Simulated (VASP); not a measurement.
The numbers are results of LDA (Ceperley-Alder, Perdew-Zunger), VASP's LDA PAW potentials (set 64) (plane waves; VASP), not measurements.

VASP ran on this input.

INCAR:
```
ALGO = Normal
EDIFF = 1E-7
ENCUT = 400
ISIF = 2
ISMEAR = -5
LASPH = .TRUE.
LCHARG = .TRUE.
LEFG = .TRUE.
LMAXMIX = 4
LORBIT = 11
LREAL = .FALSE.
LWAVE = .FALSE.
NEDOS = 601
NELM = 100
PREC = Accurate
SYSTEM = CdCl2
```

File KPOINTS:
```
Automatic mesh
0
Gamma
8 8 8
0 0 0
```

POSCAR:
```
CdCl2
1.0
  1.8824069381   1.0868084983   5.6152977168
 -1.8824069381   1.0868084983   5.6152977168
  0.0000000000  -2.1736161001   5.6152977310
Cd Cl
1 2
direct
  0.0000000000   0.0000000000   0.0000000000
  0.7511705117   0.7511705117   0.7511705117
  0.2488294883   0.2488294883   0.2488294883
```

POTCAR, in this order: Cd Cl (LDA.64 set). Program: vasp_std.

The resulting files:

OSZICAR:
```
       N       E                     dE             d eps       ncg     rms          rms(c)
DAV:   1     0.163589118655E+03    0.16359E+03   -0.11522E+04  2226   0.114E+03
DAV:   2    -0.101677041419E+01   -0.16461E+03   -0.16219E+03  2712   0.297E+02
DAV:   3    -0.973182994259E+01   -0.87151E+01   -0.87025E+01  2574   0.729E+01
DAV:   4    -0.981595923272E+01   -0.84129E-01   -0.84111E-01  3149   0.727E+00
DAV:   5    -0.981696848009E+01   -0.10092E-02   -0.10092E-02  2816   0.725E-01    0.101E+01
DAV:   6    -0.929601640611E+01    0.52095E+00   -0.11446E+00  3044   0.155E+01    0.799E+00
DAV:   7    -0.925141144221E+01    0.44605E-01   -0.34989E-01  2714   0.500E+00    0.313E+00
DAV:   8    -0.924602720923E+01    0.53842E-02   -0.75212E-02  2633   0.360E+00    0.558E-01
DAV:   9    -0.924513957513E+01    0.88763E-03   -0.64300E-03  2703   0.128E+00    0.205E-01
DAV:  10    -0.924514892388E+01   -0.93488E-05   -0.54961E-04  2986   0.171E-01    0.383E-02
DAV:  11    -0.924512877326E+01    0.20151E-04   -0.11883E-04  2501   0.163E-01    0.238E-02
DAV:  12    -0.924513150963E+01   -0.27364E-05   -0.11578E-05  2791   0.288E-02    0.539E-03
DAV:  13    -0.924513138260E+01    0.12704E-06   -0.64684E-07  2759   0.103E-02    0.268E-03
DAV:  14    -0.924513142291E+01   -0.40311E-07   -0.19212E-07  1801   0.539E-03
   1 F= -.92451314E+01 E0= -.92451314E+01  d E =0.000000E+00
```

File OUTCAR:
```
------------------------ aborting loop because EDIFF is reached ----------------------------------------
  FORCE on cell =-STRESS in cart. coord.  units (eV):
  Direction    XX          YY          ZZ          XY          YZ          ZX
  --------------------------------------------------------------------------------------
  Total        0.0172745      0.0172745     -0.0179547      0.0000000     -0.0000000      0.0000000
  in kB        0.4015379      0.4015379     -0.4173476      0.0000000     -0.0000000      0.0000000
  external PRESSURE =       0.1285761 kB  Pullay stress =       0.0000000 kB
  volume of cell :       68.93
      direct lattice vectors                 reciprocal lattice vectors
     1.882406938  1.086808498  5.615297717     0.265617381  0.153354260  0.059361641
    -1.882406938  1.086808498  5.615297717    -0.265617381  0.153354260  0.059361641
     0.000000000 -2.173616100  5.615297731     0.000000000 -0.306708519  0.059361665
  FREE ENERGIE OF THE ION-ELECTRON SYSTEM (eV)
  ---------------------------------------------------
  free  energy   TOTEN  =        -9.2451314229 eV

  energy  without entropy=       -9.2451314229  energy(sigma->0) =       -9.24513142

 total charge

# of ion       s       p       d       tot
------------------------------------------
    1        0.356   0.274   9.611  10.242
    2        1.601   3.483   0.000   5.084
    3        1.601   3.483   0.000   5.084
--------------------------------------------------
tot          3.559   7.241   9.611  20.411

 Electric field gradients after diagonalization (V/A^2)
 (convention: |V_zz| > |V_xx| > |V_yy|)
----------------------------------------------------------------------
 ion       V_xx      V_yy      V_zz     asymmetry (V_yy - V_xx)/ V_zz
----------------------------------------------------------------------
   1     -10.754   -10.754    21.508       0.000
   2      15.304    15.304   -30.608       0.000
   3      15.304    15.304   -30.608       0.000
```
(Selected blocks of OUTCAR.)

**OUTCAR**
```
 val. band max:        0.2781014784   @ k =   0.5000   0.5000  -0.0000

 cond. band min:       3.5785485078   @ k =   0.0000   0.0000   0.0000


 Fermi energy:         0.3041180273

 k-point     1 :       0.0000    0.0000    0.0000
  band No.  band energies     occupation
      1     -13.8248      2.00000
      2     -12.8797      2.00000
      3      -6.5146      2.00000
      4      -6.5146      2.00000
      5      -6.3611      2.00000
      6      -6.0011      2.00000
      7      -6.0011      2.00000
      8      -3.1711      2.00000
      9      -0.4892      2.00000
     10      -0.4892      2.00000
     11      -0.0086      2.00000
     12      -0.0086      2.00000
     13       0.0231      2.00000
     14       3.5785      0.00000
     15       6.0355      0.00000
     16       9.0999      0.00000
     17       9.0999      0.00000

 k-point     2 :       0.1250   -0.0000   -0.0000
  band No.  band energies     occupation
      1     -13.7392      2.00000
      2     -12.8908      2.00000
      3      -6.4790      2.00000
      4      -6.4581      2.00000
      5      -6.2993      2.00000
      6      -6.0202      2.00000
      7      -6.0046      2.00000
      8      -3.1294      2.00000
      9      -1.0283      2.00000
     10      -0.6036      2.00000
     11      -0.5000      2.00000
     12      -0.0599      2.00000
     13       0.0898      2.00000
     14       4.1850      0.00000
     15       6.5944      0.00000
     16       8.3987      0.00000
     17       9.3804      0.00000

 k-point     3 :       0.2500   -0.0000   -0.0000
  band No.  band energies     occupation
      1     -13.5181      2.00000
      2     -12.9193      2.00000
      3      -6.4147      2.00000
      4      -6.3585      2.00000
      5      -6.1237      2.00000
      6      -6.0605      2.00000
      7      -5.9823      2.00000
      8      -3.0588      2.00000
      9      -1.8682      2.00000
     10      -1.3197      2.00000
     11      -0.9148      2.00000
...
```

The structure comes from a computed database's CdCl2 entry (R-3m); how it stands against other phases isn't given here. It was relaxed first, which changed the volume by -12 %.
